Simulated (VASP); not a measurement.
# WSeS in VASP: single point with r2SCAN

Aim: the single point of WSeS with r2SCAN.

All numbers are computed with VASP 6.6.1; they aren't measurements. Logs are shortened: lines on timing, memory, paths and dates and some standing lists are left out, and cuts for length are marked.

### Step 1. The cell of the first run

The cell holds a sheet with vacuum, 3 atoms: a = 3.246 Å, b = 3.246 Å, c = 30.200 Å, α = 90.00°, β = 90.00°, γ = 120.00°.

### Step 2. Single point, r2SCAN

Input file POSCAR:

```
WSeS
1.0
    3.2463770950      0.0000000000      0.0000000000
   -1.6231885475      2.8114450345      0.0000000000
    0.0000000000      0.0000000000     30.1999999990
S W Se
1 1 1
Direct
    0.6666666667      0.3333333333      0.2316037197
    0.3333333333      0.6666666667      0.2821409908
    0.6666666667      0.3333333333      0.3382420445
```

Input file INCAR.step1:

```
PREC = Accurate
ENCUT = 440
ISMEAR = 0
SIGMA = 0.03
LREAL = False
LASPH = True
NELM = 120
LDIPOL = True
IDIPOL = 3
DIPOL = 0.5 0.5 0.284
NBANDS = 20
GGA = PE
ALGO = Normal
EDIFF = 1E-5
LWAVE = True
LCHARG = False
GGA_COMPAT = False
NELMDL = -8
```

Input file INCAR.step2:

```
PREC = Accurate
ENCUT = 440
EDIFF = 1E-6
ISMEAR = 0
SIGMA = 0.03
LREAL = False
LASPH = True
NELM = 120
ALGO = Normal
ISIF = 2
LWAVE = False
LCHARG = True
LDIPOL = True
IDIPOL = 3
DIPOL = 0.5 0.5 0.284
METAGGA = R2SCAN
LMIXTAU = True
LELF = True
LVHAR = True
LVACPOTAV = True
NBANDS = 20
ISTART = 1
GGA_COMPAT = False
```

Input file KPOINTS:

```
Automatic mesh
0
Gamma
  12 12 1
```

Potentials or basis: VASP PAW PBE potentials, release 64 (S, W_sv, Se).

The run is started by

```
$ cat potpaw_PBE.64/S/POTCAR potpaw_PBE.64/W_sv/POTCAR potpaw_PBE.64/Se/POTCAR > POTCAR
$ cp INCAR.step1 INCAR
$ mpirun -np 1 vasp_std > vasp.out
$ cp INCAR.step2 INCAR
$ mpirun -np 1 vasp_std > vasp.out
```

OUTCAR:

```text
PREC = Accurate
   ENCUT = 440
   EDIFF = 1E-6
   ISMEAR = 0
   LREAL = False
   LASPH = True
   NELM = 120
   ISIF = 2
   METAGGA = R2SCAN
   ISTART = 1

 ion  position               nearest neighbor table
   1  0.667  0.333  0.232-   2 2.42   2 2.42   2 2.42
   2  0.333  0.667  0.282-   1 2.42   1 2.42   1 2.42   3 2.53   3 2.53   3 2.53
   3  0.667  0.333  0.338-   2 2.53   2 2.53   2 2.53

  LATTYP: Found a hexagonal cell.
 ALAT       =     3.2463770950
 C/A-ratio  =     9.3026777590

  Lattice vectors:

 A1 = (   3.2463770950,   0.0000000000,   0.0000000000)
 A2 = (  -1.6231885475,   2.8114450345,   0.0000000000)
 A3 = (   0.0000000000,   0.0000000000,  30.1999999990)

Analysis of symmetry for initial positions (statically):
=====================================================================
 Subroutine PRICEL returns:
 Original cell was already a primitive cell.

 Routine SETGRP: Setting up the symmetry group for a
 hexagonal supercell.

 Subroutine GETGRP returns: Found  6 space group operations
 (whereof  6 operations were pure point group operations)
 out of a pool of 24 trial point group operations.

The static configuration has the point symmetry C_3v.

Analysis of symmetry for dynamics (positions and initial velocities):
=====================================================================
 Subroutine PRICEL returns:
 Original cell was already a primitive cell.

 Routine SETGRP: Setting up the symmetry group for a
 hexagonal supercell.

 Subroutine GETGRP returns: Found  6 space group operations
 (whereof  6 operations were pure point group operations)
 out of a pool of 24 trial point group operations.

The dynamic configuration has the point symmetry C_3v.

 Subroutine INISYM returns: Found  6 space group operations
 (whereof  6 operations are pure point group operations),
 and found     1 'primitive' translations

----------------------------------------------------------------------------------------

                                     Primitive cell

  volume of cell :     275.6357

  direct lattice vectors                    reciprocal lattice vectors
     3.246377095  0.000000000  0.000000000     0.308035687  0.177844487  0.000000000
    -1.623188548  2.811445035  0.000000000     0.000000000  0.355688974  0.000000000
     0.000000000  0.000000000 30.199999999     0.000000000  0.000000000  0.033112583

  length of vectors
     3.246377095  3.246377095 30.199999999     0.355688974  0.355688974  0.033112583

  position of ions in fractional coordinates (direct lattice)
     0.666666667  0.333333333  0.231603720
     0.333333333  0.666666667  0.282140991
     0.666666667  0.333333333  0.338242044

  ion indices of the primitive-cell ions
   primitive index   ion index
                 1           1
                 2           2
                 3           3

----------------------------------------------------------------------------------------

 KPOINTS: Automatic mesh

Automatic generation of k-mesh.
 Grid dimensions read from file:
 generate k-points for:   12   12    1

 Generating k-lattice:

  Cartesian coordinates                     Fractional coordinates (reciprocal lattice)
     0.025669641  0.014820374  0.000000000     0.083333333  0.000000000  0.000000000
     0.000000000  0.029640748  0.000000000     0.000000000  0.083333333  0.000000000
     0.000000000  0.000000000  0.033112583     0.000000000  0.000000000  1.000000000

  Length of vectors
     0.029640748  0.029640748  0.033112583

  Shift w.r.t. Gamma in fractional coordinates (k-lattice)
     0.000000000  0.000000000  0.000000000

 Subroutine IBZKPT returns following result:
 ===========================================

 Found     19 irreducible k-points:

 Following reciprocal coordinates:
            Coordinates               Weight
  0.000000  0.000000  0.000000      1.000000
  0.083333 -0.000000  0.000000      6.000000
  0.166667  0.000000  0.000000      6.000000
  0.250000 -0.000000  0.000000      6.000000
  0.333333  0.000000  0.000000      6.000000
  0.416667 -0.000000  0.000000      6.000000
[... 11 lines left out ...]
  0.333333  0.250000  0.000000     12.000000
  0.333333  0.333333  0.000000      2.000000
   k-points           NKPTS =     19   k-points in BZ     NKDIM =     19   number of bands    NBANDS=     20
   number of dos      NEDOS =    301   number of ions     NIONS =      3
   total plane-waves  NPLWV = 120960
   dimension x,y,z NGX =    24 NGY =   24 NGZ =  210
   dimension x,y,z NGXF=    48 NGYF=   48 NGZF=  420
   ions per type =               1   1   1
   NGX,Y,Z   is equivalent  to a cutoff of  12.29, 12.29, 11.56 a.u.
   NGXF,Y,Z  is equivalent  to a cutoff of  24.58, 24.58, 23.12 a.u.
 SYSTEM =  unknown system
   PREC   = accura    normal or accurate (medium, high low for compatibility)
   ISTART =      1    job   : 0-new  1-cont  2-samecut
   ICHARG =      0    charge: 1-file 2-atom 10-const
   ISPIN  =      1    spin polarized calculation?
   LNONCOLLINEAR =      F non collinear calculations
   LSORBIT =      F    spin-orbit coupling
   LASPH  =      T    aspherical Exc in radial PAW
   ENCUT  =  440.0 eV  32.34 Ry    5.69 a.u.   5.55  5.55 51.65*2*pi/ulx,y,z
   NELM   =    120;   NELMIN=  2; NELMDL=  0     # of ELM steps
   EDIFF  = 0.1E-05   stopping-criterion for ELM
   LREAL  =      F    real-space projection
   EDIFFG = 0.1E-04   stopping-criterion for IOM
   NSW    =      0    number of steps for IOM
   IBRION =     -1    ionic relax: 0-MD 1-quasi-New 2-CG
   NFREE  =      0    steps in history (QN), initial steepest desc. (CG)
   ISIF   =      2    stress and relaxation
   ISYM   =      2    0-nonsym 1-usesym 2-fastsym
   POTIM  = 0.5000    time-step for ionic-motion
   TEBEG  =    0.0;   TEEND  =   0.0 temperature during run
   PSTRESS=    0.0 pullay stress
   NELECT =      26.0000    total number of electrons
   NUPDOWN=      -1.0000    fix difference up-down
   EMIN   =  10.00;   EMAX   =-10.00  energy-range for DOS
   EFERMI =   0.00;   METHOD = LEGACY
   ISMEAR =     0;   SIGMA  =   0.03  broadening in eV -4-tet -1-fermi 0-gaus
   EFERMI_NEDOS =   21; number of points for ismear=-14 and -15
   IALGO  =     38    algorithm
   IMIX   =      4    mixing-type and parameters
     AMIX     =   0.40;   BMIX     =  1.00
     AMIX_MAG =   1.60;   BMIX_MAG =  1.00
  volume/ion in A,a.u.               =      91.88       620.03
  Fermi-wavevector in a.u.,A,eV,Ry     =   0.745225  1.408271  7.556137  0.555360
  Thomas-Fermi vector in A             =   1.840762
   LORBIT       =      0    0 simple, 1 ext, 2 COOP (PROOUT), +10 PAW based schemes
   METAGGA = R2SCAN    functional components
   LHFCALC =     F    Hartree Fock is set to
   AEXX    =    0.0000 exact exchange contribution
   IVDW    =     0    specifies the selected vdW correction
   LEPSILON=     F    determine dielectric tensor
   LRPA    =     F    only Hartree local field effects (RPA)
 non-spin polarized calculation
 Gauss-broadening in eV      SIGMA  =   0.03
  energy-cutoff  :      440.00
  volume of cell :      275.64
 maximum number of plane-waves:      5863
 NGX is ok and might be reduce to    24
   NGX = 11   NGY = 11   NGZ =103

 number of electron      26.0000002 magnetization

 dipolmoment           0.000000      0.000000     -0.034805 electrons x Angstroem

 Free energy of the ion-electron system (eV)
  ---------------------------------------------------
  ext. energy  EPLUGINS =         0.00000000
  ---------------------------------------------------
  free energy    TOTEN  =       -75.86167444 eV

  energy without entropy =      -75.86167444  energy(sigma->0) =      -75.86167444

 E-fermi :  -2.8801     XC(G=0):  -2.6215

 val. band max:       -3.1957566842   @ k =   0.3333   0.3333   0.0000
 cond. band min:      -1.3967952875   @ k =   0.3333   0.3333   0.0000
 fundamental gap:      1.7989613967
 Fermi energy:        -2.8801129000

 k-point     1 :       0.0000    0.0000    0.0000
  band No.  band energies     occupation
      1     -79.1498      2.00000
      2     -42.7350      2.00000
      3     -42.6040      2.00000
      4     -42.6040      2.00000
      5     -18.6515      2.00000
      6     -17.0562      2.00000
[... 12 lines left out ...]
     19       2.3328      0.00000
     20       2.6065      0.00000

 k-point     2 :       0.0833   -0.0000    0.0000
  band No.  band energies     occupation
      1     -79.1489      2.00000
      2     -42.7313      2.00000
      3     -42.6237      2.00000
      4     -42.6086      2.00000
      5     -18.5384      2.00000
      6     -17.0079      2.00000
[... 12 lines left out ...]
     19       2.5297      0.00000
     20       2.8220      0.00000

 k-point     3 :       0.1667    0.0000    0.0000
  band No.  band energies     occupation
      1     -79.1462      2.00000
      2     -42.7211      2.00000
      3     -42.6773      2.00000
      4     -42.6211      2.00000
      5     -18.2151      2.00000
      6     -16.8710      2.00000
[... 12 lines left out ...]
     19       2.9567      0.00000
     20       3.2631      0.00000

 k-point     4 :       0.2500   -0.0000    0.0000
  band No.  band energies     occupation
      1     -79.1426      2.00000
      2     -42.7497      2.00000
      3     -42.7072      2.00000
      4     -42.6382      2.00000
      5     -17.7310      2.00000
      6     -16.6705      2.00000
[... 12 lines left out ...]
     19       3.5940      0.00000
     20       3.8624      0.00000

 k-point     5 :       0.3333    0.0000    0.0000
  band No.  band energies     occupation
      1     -79.1390      2.00000
      2     -42.8212      2.00000
      3     -42.6933      2.00000
      4     -42.6552      2.00000
      5     -17.1778      2.00000
      6     -16.4509      2.00000
[... 12 lines left out ...]
     19       4.1033      0.00000
     20       4.4968      0.00000

 k-point     6 :       0.4167   -0.0000    0.0000
  band No.  band energies     occupation
      1     -79.1364      2.00000
      2     -42.8730      2.00000
      3     -42.6831      2.00000
      4     -42.6676      2.00000
      5     -16.7060      2.00000
      6     -16.2750      2.00000
[... 12 lines left out ...]
     19       4.5605      0.00000
     20       4.8369      0.00000

 k-point     7 :       0.5000   -0.0000    0.0000
  band No.  band energies     occupation
      1     -79.1354      2.00000
      2     -42.8919      2.00000
      3     -42.6793      2.00000
      4     -42.6721      2.00000
      5     -16.5127      2.00000
      6     -16.2069      2.00000
[... 12 lines left out ...]
     19       4.7809      0.00000
     20       4.9968      0.00000
[... 162 lines left out ...]
 k-point    15 :       0.3333    0.1667    0.0000
  band No.  band energies     occupation
      1     -79.1354      2.00000
      2     -42.8559      2.00000
      3     -42.7092      2.00000
      4     -42.6793      2.00000
      5     -16.5411      2.00000
      6     -16.1946      2.00000
[... 12 lines left out ...]
     19       5.1787      0.00000
     20       5.7213      0.00000

 k-point    16 :       0.4167    0.1667    0.0000
  band No.  band energies     occupation
      1     -79.1346      2.00000
      2     -42.8684      2.00000
      3     -42.7171      2.00000
      4     -42.6761      2.00000
      5     -16.3712      2.00000
      6     -16.1311      2.00000
[... 12 lines left out ...]
     19       5.5686      0.00000
     20       6.1966      0.00000

 k-point    17 :       0.2500    0.2500    0.0000
  band No.  band energies     occupation
      1     -79.1354      2.00000
      2     -42.8389      2.00000
      3     -42.7267      2.00000
      4     -42.6793      2.00000
      5     -16.5504      2.00000
      6     -16.1905      2.00000
[... 12 lines left out ...]
     19       5.0523      0.00000
     20       5.4852      0.00000

 k-point    18 :       0.3333    0.2500    0.0000
  band No.  band energies     occupation
      1     -79.1341      2.00000
      2     -42.8424      2.00000
      3     -42.7556      2.00000
      4     -42.6742      2.00000
      5     -16.2891      2.00000
      6     -16.0853      2.00000
[... 12 lines left out ...]
     19       4.6771      0.00000
     20       6.2594      0.00000

 k-point    19 :       0.3333    0.3333    0.0000
  band No.  band energies     occupation
      1     -79.1336      2.00000
      2     -42.8198      2.00000
      3     -42.7902      2.00000
      4     -42.6724      2.00000
      5     -16.1944      2.00000
      6     -16.0427      2.00000
[... 12 lines left out ...]
     19       3.9558      0.00000
     20       6.5866      0.00000

------------------------ aborting loop because EDIFF is reached ----------------------------------------

 vacuum level on the upper side and lower side of the slab       (xc-potential included)        -0.255         0.215

  FORCE on cell =-STRESS in cart. coord.  units (eV):
  Direction    XX          YY          ZZ          XY          YZ          ZX
  --------------------------------------------------------------------------------------
  -------------------------------------------------------------------------------------
  Total        0.0912300      0.0912300      0.0883280     -0.0000000      0.0000000      0.0000000
  in kB        0.5302889      0.5302889      0.5134210     -0.0000000      0.0000000      0.0000000
  external PRESSURE =       0.5246663 kB  Pullay stress =       0.0000000 kB

 VOLUME and BASIS-vectors are now :
 -----------------------------------------------------------------------------
  energy-cutoff  :      440.00
  volume of cell :      275.64
      direct lattice vectors                 reciprocal lattice vectors
     3.246377095  0.000000000  0.000000000     0.308035687  0.177844487  0.000000000
    -1.623188548  2.811445035  0.000000000     0.000000000  0.355688974  0.000000000
     0.000000000  0.000000000 30.199999999     0.000000000  0.000000000  0.033112583

 POSITION                                       TOTAL-FORCE (eV/Angst)
 -----------------------------------------------------------------------------------
      1.62319      0.93715      6.99443        -0.000000      0.000000     -0.014016
     -0.00000      1.87430      8.52066         0.000000     -0.000000     -0.039519
      1.62319      0.93715     10.21491         0.000000      0.000000      0.053535
 -----------------------------------------------------------------------------------
    total drift:                               -0.000000      0.000001     -0.000131

  FREE ENERGIE OF THE ION-ELECTRON SYSTEM (eV)
  ---------------------------------------------------
  free  energy   TOTEN  =       -75.8616744375 eV

  energy  without entropy=      -75.8616744375  energy(sigma->0) =      -75.86167444

 vacuum level on the upper side and lower side of the slab         2.093         2.783
```

It took 9.5 min on 1 thread of Intel Xeon (Emerald Rapids), shared host; peak memory 0.44 GiB.

Results:

| Quantity | Value |
| --- | --- |
| Free energy | -75.8617 eV |
| Largest force | 0.054 eV/Å |
| Band gap on the k mesh | 1.80 eV |
| Ionisation potential of the upper face | 5.29 eV |

Forces in eV/Å, atoms in the order of the input:
```
S    0.000  0.000 -0.014
W    0.000  0.000 -0.040
Se   0.000  0.000  0.054
```

Levels at points of the mesh, in eV from the valence-band top:
| k point | band 9 | band 10 | band 11 | band 12 | band 13 | band 14 | band 15 | band 16 | band 17 | band 18 |
| --- | --- | --- | --- | --- | --- | --- | --- | --- | --- | --- |
| (0.00, 0.00, 0.00) | -2.90 | -2.29 | -1.42 | -1.42 | -0.01 | 3.11 | 3.11 | 3.35 | 3.35 | 5.07 |
| (0.50, 0.00, 0.00) | -4.45 | -3.42 | -2.23 | -1.18 | -0.95 | 2.78 | 3.16 | 4.20 | 4.86 | 5.28 |

Caveat: the PAW data sets were made with another functional, which shifts forces and pressure a little; spin-orbit coupling is left out, which moves the levels of the heavy elements.
